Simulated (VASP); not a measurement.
A VASP calculation is set up with these files.

### INCAR
```
SYSTEM = SnSe2
PREC = Accurate
ENCUT = 400
EDIFF = 1E-6
NELM = 100
ALGO = Normal
LREAL = .FALSE.
LASPH = .TRUE.
ISMEAR = 0
SIGMA = 0.05
GGA = PE
LMAXMIX = 4
LWAVE = .FALSE.
LCHARG = .FALSE.
ISIF = 2
```

**POSCAR**
```
SnSe2
1
    1.9431000000    -3.3655480000     0.0000000000
    1.9431000000     3.3655480000     0.0000000000
    0.0000000000     0.0000000000     6.2628000000
Sn Se
1 2
Direct
  0.0000000000   0.0000000000   0.0000000000
  0.3333330000   0.6666670000   0.2500000000
  0.6666670000   0.3333330000   0.7500000000
```

KPOINTS:
```
Automatic mesh
0
Monkhorst-Pack
5 4 1
0 0 0
```

POTCAR, in this order: Sn_d Se (PBE.64 set). Program: vasp_std.

Output of the run:

**standard output**
```
 POSCAR found type information on POSCAR SnSe
 POSCAR found :  2 types and       3 ions
 Reading from existing POTCAR
 Reading from existing POTCAR
 LDA part: xc-table for (Slater+PW92), standard interpolation

 -----------------------------------------------------------------------------
|                                                                             |
|           W    W    AA    RRRRR   N    N  II  N    N   GGGG   !!!           |
|           W    W   A  A   R    R  NN   N  II  NN   N  G    G  !!!           |
|           W    W  A    A  R    R  N N  N  II  N N  N  G       !!!           |
|           W WW W  AAAAAA  RRRRR   N  N N  II  N  N N  G  GGG   !            |
|           WW  WW  A    A  R   R   N   NN  II  N   NN  G    G                |
|           W    W  A    A  R    R  N    N  II  N    N   GGGG   !!!           |
|                                                                             |
|     Your reciprocal lattice and k-lattice belong to different lattice       |
|     classes:                                                                |
|                                                                             |
|        The reciprocal lattice is hexagonal,                                 |
|        whereas your k-lattice is simple monoclinic.                         |
|                                                                             |
|     Results are often still useful ...                                      |
|                                                                             |
 -----------------------------------------------------------------------------

 POSCAR, INCAR and KPOINTS ok, starting setup
 WAVECAR not read
 entering main loop
       N       E                     dE             d eps       ncg     rms          rms(c)
DAV:   1     0.171857546508E+03    0.17186E+03   -0.10953E+04   342   0.141E+03
DAV:   2     0.560472978111E+01   -0.16625E+03   -0.16294E+03   367   0.336E+02
DAV:   3    -0.117226259864E+02   -0.17327E+02   -0.16941E+02   438   0.110E+02
DAV:   4    -0.122334787073E+02   -0.51085E+00   -0.51013E+00   411   0.202E+01
DAV:   5    -0.122460624050E+02   -0.12584E-01   -0.12581E-01   484   0.313E+00    0.476E+00
DAV:   6    -0.120060727928E+02    0.23999E+00   -0.63794E-01   504   0.852E+00    0.309E+00
DAV:   7    -0.119941426264E+02    0.11930E-01   -0.14454E-01   396   0.267E+00    0.100E+00
DAV:   8    -0.119941404433E+02    0.21831E-05   -0.11785E-02   394   0.114E+00    0.251E-01
DAV:   9    -0.119946311803E+02   -0.49074E-03   -0.13416E-03   387   0.310E-01    0.790E-02
DAV:  10    -0.119946499028E+02   -0.18723E-04   -0.11333E-04   487   0.838E-02    0.297E-02
DAV:  11    -0.119946818794E+02   -0.31977E-04   -0.47327E-05   352   0.443E-02    0.717E-03
DAV:  12    -0.119946828315E+02   -0.95208E-06   -0.29572E-06   395   0.136E-02
   1 F= -.11994683E+02 E0= -.11994683E+02  d E =-.249053E-17
```

File OUTCAR:
```
------------------------ aborting loop because EDIFF is reached ----------------------------------------
  FORCE on cell =-STRESS in cart. coord.  units (eV):
  Direction    XX          YY          ZZ          XY          YZ          ZX
  --------------------------------------------------------------------------------------
  Total        0.1142079      0.1142079      0.2771312      0.0000000      0.0000000     -0.0000000
  in kB        2.2338673      2.2338674      5.4205892      0.0000000      0.0000000     -0.0000000
  external PRESSURE =       3.2961079 kB  Pullay stress =       0.0000000 kB
  volume of cell :       81.91
      direct lattice vectors                 reciprocal lattice vectors
     1.943100000 -3.365548000  0.000000000     0.257320776 -0.148564216  0.000000000
     1.943100000  3.365548000  0.000000000     0.257320776  0.148564216  0.000000000
     0.000000000  0.000000000  6.262800000     0.000000000  0.000000000  0.159672990
 POSITION                                       TOTAL-FORCE (eV/Angst)
 -----------------------------------------------------------------------------------
      0.00000      0.00000      0.00000         0.000000     -0.000000      0.000000
      1.94310      1.12185      1.56570         0.000000      0.000000      0.385506
      1.94310     -1.12185      4.69710        -0.000000     -0.000000     -0.385506
 -----------------------------------------------------------------------------------
    total drift:                                0.000000      0.000000      0.000000
  FREE ENERGIE OF THE ION-ELECTRON SYSTEM (eV)
  ---------------------------------------------------
  free  energy   TOTEN  =       -11.9946828315 eV

  energy  without entropy=      -11.9946828315  energy(sigma->0) =      -11.99468283
```
(Selected blocks of OUTCAR.)

Task: From input and log, find the fault in this run and mend it.

Result: The cause: the mesh has unequal divisions along equivalent axes and breaks the lattice's symmetry. It also has only one division along c, where the sound run has three, so the differences below come from the whole change of mesh and not from the broken symmetry alone. The run ends without an error. Against the sound run, the energy per atom (σ→0) falls by 0.059 eV/atom; the pressure drops by 0.84 GPa; the largest force increases by 0.238 eV/Å. To mend it, correct KPOINTS.
**KPOINTS**
```
Automatic mesh
0
Gamma
5 5 3
0 0 0
```
The mended run (PBE GGA, plane waves, VASP's PBE PAW potentials (set 64)) converges, and its OSZICAR ends with
```
   1 F= -.11816964E+02 E0= -.11816964E+02  d E =-.442393E-11
```

The compound is SnSe2 in the 1T layered structure. The cell was not relaxed at this level.
